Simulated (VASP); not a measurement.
Output of a VASP run:

**OSZICAR**
```
       N       E                     dE             d eps       ncg     rms          rms(c)
DAV:   1     0.257489392728E+03    0.25749E+03   -0.14057E+04 10592   0.190E+03
DAV:   2     0.726199443581E+01   -0.25023E+03   -0.24167E+03 10566   0.407E+02
DAV:   3    -0.336813200300E+02   -0.40943E+02   -0.39166E+02 16062   0.169E+02
DAV:   4    -0.354181016823E+02   -0.17368E+01   -0.17110E+01 14240   0.359E+01
DAV:   5    -0.354584277969E+02   -0.40326E-01   -0.40195E-01 14910   0.480E+00    0.221E+01
DAV:   6    -0.313484512170E+02    0.41100E+01   -0.68464E+01 16692   0.111E+02    0.253E+01
DAV:   7    -0.299049428044E+02    0.14435E+01   -0.11516E+01 16750   0.734E+01    0.125E+01
DAV:   8    -0.299975493632E+02   -0.92607E-01   -0.14688E+00 11332   0.105E+01    0.767E+00
DAV:   9    -0.299531347510E+02    0.44415E-01   -0.28406E-01 18170   0.120E+01    0.170E+00
DAV:  10    -0.299522512119E+02    0.88354E-03   -0.88492E-02 14340   0.711E+00    0.450E-01
DAV:  11    -0.299510636927E+02    0.11875E-02   -0.24812E-02 16308   0.227E+00    0.105E-01
DAV:  12    -0.299511542463E+02   -0.90554E-04   -0.12784E-03 10752   0.360E-01    0.710E-02
DAV:  13    -0.299511534948E+02    0.75156E-06   -0.33776E-04 13910   0.261E-01    0.351E-02
DAV:  14    -0.299511468497E+02    0.66450E-05   -0.21047E-05 14506   0.911E-02    0.161E-02
DAV:  15    -0.299511466132E+02    0.23653E-06   -0.99499E-06 11482   0.448E-02
   1 F= -.29951147E+02 E0= -.29950557E+02  d E =-.299511E+02  mag=     0.0000
```

OUTCAR:
```
------------------------ aborting loop because EDIFF is reached ----------------------------------------
  FORCE on cell =-STRESS in cart. coord.  units (eV):
  Direction    XX          YY          ZZ          XY          YZ          ZX
  --------------------------------------------------------------------------------------
  Total        0.0241022      0.0241022      0.0241022     -0.0695991     -0.0695991     -0.0695991
  in kB        0.9957506      0.9957506      0.9957506     -2.8753910     -2.8753910     -2.8753910
  external PRESSURE =       0.9957506 kB  Pullay stress =       0.0000000 kB
  volume of cell :       38.78
      direct lattice vectors                 reciprocal lattice vectors
     4.508576552  2.486080914  2.486080914     0.364784768 -0.129653876 -0.129653876
     2.486080914  4.508576552  2.486080914    -0.129653876  0.364784768 -0.129653876
     2.486080914  2.486080914  4.508576552    -0.129653876 -0.129653876  0.364784768
 POSITION                                       TOTAL-FORCE (eV/Angst)
 -----------------------------------------------------------------------------------
      0.00000      0.00000      0.00000        -0.000000      0.000000      0.000000
      4.74037      4.74037      4.74037         0.000000      0.000000     -0.000000
      2.37018      2.37018      2.37018        -0.000000      0.000000      0.000000
      7.11055      7.11055      7.11055         0.000000     -0.000000     -0.000000
 -----------------------------------------------------------------------------------
    total drift:                                0.000000     -0.000000     -0.000000
  FREE ENERGIE OF THE ION-ELECTRON SYSTEM (eV)
  ---------------------------------------------------
  free  energy   TOTEN  =       -29.9511466132 eV

  energy  without entropy=      -29.9493784661  energy(sigma->0) =      -29.95055723

 total charge

# of ion       s       p       d       tot
------------------------------------------
    1        0.297   0.372   6.135   6.804
    2        0.297   0.372   6.135   6.804
    3        1.564   3.422   0.000   4.987
    4        1.564   3.422   0.000   4.987
--------------------------------------------------
tot          3.724   7.589  12.269  23.582

 magnetization (x)

# of ion       s       p       d       tot
------------------------------------------
    1        0.001  -0.007   3.399   3.394
    2       -0.001   0.007  -3.399  -3.394
    3        0.000   0.000   0.000   0.000
    4        0.000   0.000   0.000   0.000
--------------------------------------------------
tot          0.000   0.000  -0.000  -0.000

 reached required accuracy - stopping structural energy minimisation
```
(Selected blocks of OUTCAR.)

**POSCAR**
```
FeO
1
    4.5085765519     2.4860809137     2.4860809137
    2.4860809137     4.5085765519     2.4860809137
    2.4860809137     2.4860809137     4.5085765519
Fe O
2 2
Direct
  0.0000000000   0.0000000000   1.0000000000
  0.5000000000   0.5000000000   0.5000000000
  0.2500000000   0.2500000000   0.2500000000
  0.7500000000   0.7500000000   0.7500000000
```

### Question
Reconstruct the remaining input files.

### Answer
Several could match; the one computed here: the input of the run itself, PBE GGA, plane waves, VASP's PBE PAW potentials (set 64).

**KPOINTS**
```
Automatic mesh
0
Gamma
11 11 11
0 0 0
```

INCAR:
```
ALGO = Normal
EDIFF = 1E-6
EDIFFG = -0.02
ENCUT = 520
GGA = PE
IBRION = 2
ISIF = 3
ISMEAR = 1
ISPIN = 2
LASPH = .TRUE.
LCHARG = .FALSE.
LMAXMIX = 4
LORBIT = 10
LREAL = .FALSE.
LWAVE = .FALSE.
MAGMOM = 4.0 -4.0 0.0 0.0
NELM = 100
NSW = 60
PREC = Accurate
SIGMA = 0.1
SYSTEM = FeO
```

POTCAR, in this order: Fe O (PBE.64 set). Program: vasp_std.

The compound is FeO in the rock salt, AFM-II order structure. It was relaxed first. The start is the result of an earlier pass.
